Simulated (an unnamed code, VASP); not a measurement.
# Cross-check of PbO2 between VASP and the unnamed code, part 2 of 2

One calculation is typed for both programs; each brings its own data sets. How far apart do they land? Of the first pair: The structure shown is the end of the unnamed-code relaxation below.

VASP 6.6.1 and the unnamed code.

So far. Step 3 (VASP: single point, PBE, relaxed cell, pair 1): The run ends at a pressure of 0.04 GPa, with forces up to 0.034 eV/Å.

### 6. VASP: single point, PBE, start cell, pair 2

Level of this step: PBE; plane waves and PAW (Pb_d, O) (VASP).

The same cell, functional, mesh and smearing now go to VASP, with its own data sets.

INCAR reads:

```
SYSTEM = PbO2
PREC = Accurate
ENCUT = 520
EDIFF = 1E-06
NELM = 120
ISMEAR = 0
SIGMA = 0.1
LREAL = .FALSE.
ALGO = Normal
GGA = PE
NBANDS = 19
LORBIT = 11
LWAVE = .FALSE.
LCHARG = .FALSE.
ISIF = 2
LDIPOL = .TRUE.
IDIPOL = 3
DIPOL = 0.5 0.5 0.353
LVHAR = .TRUE.
LASPH = .TRUE.
GGA_COMPAT = .FALSE.
EFERMI = MIDGAP
NELMDL = -8
```

POSCAR reads:

```
PbO2
1.0
    3.4700010000      0.0000000000      0.0000000000
   -1.7350010000      3.0051090000      0.0000000000
    0.0000000000      0.0000000000     28.3080000000
Pb O
1 2
Direct
    0.0000000000      0.0000000000      0.3532570298
    0.3333334294      0.6666666667      0.3930690971
    0.6666668588      0.3333333333      0.3134449626
```

KPOINTS reads:

```
Automatic mesh
0
Gamma
6 6 1
0 0 0
```

Potentials, in the order of the species: Pb_d and O (PBE family, release 64).

Started as:

```
$ mpirun -np 1 vasp_std
```

Numbers of over 12 decimals in the logs are rounded to 6 here.

Log:

```text
[... set-up lines as in an earlier step ...]
 entering main loop
       N       E                     dE             d eps       ncg     rms          rms(c)
DAV:   1     0.257169740141E+03    0.25717E+03   -0.10311E+04   298   0.103E+03
DAV:   2     0.208468474199E+02   -0.23632E+03   -0.22912E+03   371   0.280E+02
DAV:   3    -0.166004617939E+02   -0.37447E+02   -0.37199E+02   323   0.131E+02
DAV:   4    -0.181200418670E+02   -0.15196E+01   -0.15188E+01   360   0.378E+01
[...]
DAV:  21    -0.155558855714E+02   -0.18424E-05   -0.24763E-08   283   0.112E-03    0.103E-04
DAV:  22    -0.155558872257E+02   -0.16542E-05   -0.28183E-08   249   0.758E-04    0.877E-05
DAV:  23    -0.155558881203E+02   -0.89466E-06   -0.15482E-08   277   0.653E-04
   1 F= -.15555888E+02 E0= -.15555888E+02  d E =-.584231E-15
```

Parts of OUTCAR (step 6):

```text
  Total       -2.2111091     -2.2111091     -1.7709763      0.0000004     -0.0000000     -0.0000000
  in kB      -12.0011190    -12.0011188     -9.6122334      0.0000020     -0.0000000     -0.0000000
  external PRESSURE =     -11.2048237 kB  Pullay stress =       0.0000000 kB

 POSITION                                       TOTAL-FORCE (eV/Angst)
 -----------------------------------------------------------------------------------
      0.00000      0.00000     10.00000         0.000000      0.000000     -0.000000
     -0.00000      2.00341     11.12700        -0.000000      0.000000     -0.759016
      1.73500      1.00170      8.87300         0.000000      0.000000      0.759016
 -----------------------------------------------------------------------------------
    total drift:                               -0.001188     -0.000000     -0.000006

  FREE ENERGIE OF THE ION-ELECTRON SYSTEM (eV)
  ---------------------------------------------------
  free  energy   TOTEN  =       -15.5558881203 eV

  energy  without entropy=      -15.5558881203  energy(sigma->0) =      -15.55588812

[... 3 further parts left out ...]
[key lines of the parts left out:]
E-fermi :  -5.8979
```

The run ends at a pressure of -1.12 GPa, with forces up to 0.76 eV/Å.

### 7. Comparison

What differs besides the data sets and the points named for the pairs above, as far as they apply: the unnamed code takes its cutoff from its data sets, VASP runs at 520 eV. Total energies have different zeros and are not compared.

Forces (eV/Å; atoms numbered as in POSCAR):

```tsv
atom	unnamed code x, y, z	VASP x, y, z
Pb1	0.000, 0.000, 0.000	0.000, 0.000, 0.000
O2	0.000, 0.000, -0.790	0.000, 0.000, -0.759
O3	0.000, 0.000, 0.790	0.000, 0.000, 0.759
```

The forces differ by 14 meV/Å r.m.s., which is 4.0 % of the r.m.s. force of 0.358 eV/Å (both taken over all components). Where the cell holds vacuum, a pressure given here is an average over it and none of the material.

### 8. The unnamed code: relaxation, PBE

This run makes the geometry at which the two programs are then compared.

The structure compared here is the end of the unnamed-code relaxation.

This is the run of step 5 again, met here at its other cell.

### 9. VASP: single point, PBE, relaxed cell, pair 3

The same cell, functional, mesh and smearing now go to VASP, with its own data sets.

INCAR is that of step 6.

POSCAR reads:

```
PbO2
1.0
    3.4141131924      0.0000000000      0.0000000000
   -1.7070565962      2.9567087561      0.0000000000
    0.0000000000      0.0000000000     28.3080000000
Pb O
1 2
Direct
    0.0000000000      0.0000000000      0.3532570298
    0.3333333333      0.6666666667      0.3907548784
    0.6666666667      0.3333333333      0.3157591812
```

KPOINTS is that of step 6.

Started as:

```
$ mpirun -np 1 vasp_std
```

Log:

```text
[... set-up lines as in an earlier step ...]
 entering main loop
       N       E                     dE             d eps       ncg     rms          rms(c)
DAV:   1     0.272650158499E+03    0.27265E+03   -0.10496E+04   282   0.103E+03
DAV:   2     0.208734459561E+02   -0.25178E+03   -0.24291E+03   385   0.288E+02
DAV:   3    -0.170948986873E+02   -0.37968E+02   -0.37715E+02   321   0.133E+02
DAV:   4    -0.183613907281E+02   -0.12665E+01   -0.12657E+01   365   0.353E+01
[...]
DAV:  21    -0.156395981419E+02   -0.86694E-05   -0.34590E-07   263   0.346E-03    0.510E-04
DAV:  22    -0.156396002557E+02   -0.21139E-05   -0.31940E-08   309   0.150E-03    0.352E-04
DAV:  23    -0.156396010207E+02   -0.76494E-06   -0.13928E-08   272   0.925E-04
   1 F= -.15639601E+02 E0= -.15639601E+02  d E =-.782123E-19
```

OUTCAR, selected parts (step 9):

```text
  Total        0.1014350      0.1014350      0.0113470     -0.0000000     -0.0000000      0.0000000
  in kB        0.5687255      0.5687255      0.0636205     -0.0000000     -0.0000000      0.0000000
  external PRESSURE =       0.4003571 kB  Pullay stress =       0.0000000 kB

 POSITION                                       TOTAL-FORCE (eV/Angst)
 -----------------------------------------------------------------------------------
      0.00000      0.00000     10.00000        -0.000000     -0.000000      0.000000
     -0.00000      1.97114     11.06149        -0.000000      0.000000      0.033752
      1.70706      0.98557      8.93851         0.000000     -0.000000     -0.033752
 -----------------------------------------------------------------------------------
    total drift:                                0.000000      0.000000      0.000051

  FREE ENERGIE OF THE ION-ELECTRON SYSTEM (eV)
  ---------------------------------------------------
  free  energy   TOTEN  =       -15.6396010207 eV

  energy  without entropy=      -15.6396010207  energy(sigma->0) =      -15.63960102

[... 2 parts as in an earlier step ...]

[... 1 further part left out ...]
[key lines of the parts left out:]
E-fermi :  -5.6679
```

The run ends at a pressure of 0.04 GPa, with forces up to 0.034 eV/Å.

### 10. Side by side

Both answers:

```tsv
quantity	unnamed code	VASP	difference
gap on the k mesh (eV)	1.288	1.267	+0.021
```

The largest component of a force difference here is 34 meV/Å. A gap on the mesh is an upper bound, since the band edges may lie between its points; neither run holds spin-orbit coupling, which can move the band edges of a compound of Pb. Where the cell holds vacuum, a pressure given here is an average over it and none of the material.

### 11. What came out

| Property | Result |
| --- | --- |
| r.m.s. force difference (single point, PBE, relaxed cell, pair 1) | 16 meV/Å |
| r.m.s. force difference (single point, PBE, start cell, pair 2) | 4.0 % of the r.m.s. force |
| r.m.s. force difference (single point, PBE, relaxed cell, pair 3) | 16 meV/Å |

In words: The r.m.s. force difference is 4.0 % of the r.m.s. force (single point, PBE, start cell, pair 2), beyond the 3 % picked in this series as the mark of a large difference. What causes the difference of the single point, PBE, relaxed cell, pair 1 pair stays open here. What causes the difference of the single point, PBE, start cell, pair 2 pair stays open here. What causes the difference of the single point, PBE, relaxed cell, pair 3 pair stays open here. Pairs 1 and 3 hold one cell, so they aren't independent. Such differences can come from data sets, numerical settings and the points named under the comparisons, not from the functional's error against experiment.

[Lines on the potential files, build, host, timing and source positions are cut from VASP's logs without a mark.]

[Logs are printed without paths, hosts, clocks, repeated set-up lines and the standing remarks that a program may print on its own settings, such as how far it seeks lower states.]

[Hosts, paths, dates, database ids (printed as entryN), source tags and the programs' standing remarks are cut or masked in the printed files.]

[VASP runs that did not converge can be left out without a line of their own.]
